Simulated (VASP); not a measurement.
Shape and ions are relaxed at each volume.

Input:

```cif
data_F4Zn2
_chemical_formula_sum 'Zn2 F4'
_space_group_name_H-M_alt 'P42/mnm'
_space_group_IT_number 136
_space_group_name_Hall '-P 4n 2n'
_cell_length_a 4.80740
_cell_length_b 4.80740
_cell_length_c 3.19129
_cell_angle_alpha 90.000
_cell_angle_beta 90.000
_cell_angle_gamma 90.000
loop_
_atom_site_label
_atom_site_type_symbol
_atom_site_symmetry_multiplicity
_atom_site_Wyckoff_symbol
_atom_site_fract_x
_atom_site_fract_y
_atom_site_fract_z
_atom_site_occupancy
Zn1 Zn 2 a 0.00000 0.00000 0.00000 1
F1 F 4 f 0.30417 0.30417 0.00000 1
```

Level of theory: PBE GGA, VASP's PBE PAW potentials (set 64) (plane waves; VASP). Run with 520 eV cut-off, 5×5×7 Γ-centred mesh, Gaussian smearing of 0.050 eV, potentials Zn F.

**Question.** Give the energy at these volumes per atom, relative to the lowest: 11.51, 11.88, 12.25, 12.61, 12.98 Å³.

**Answer.** 16.8, 4.4, 0.0, 2.3, 9.8 meV/atom. A third-order Birch-Murnaghan fit gives B0 = 93.0 GPa and B0′ = 6.1.

The compound is ZnF2 in the rutile structure. The cell shown is already at the equilibrium volume of this fit.
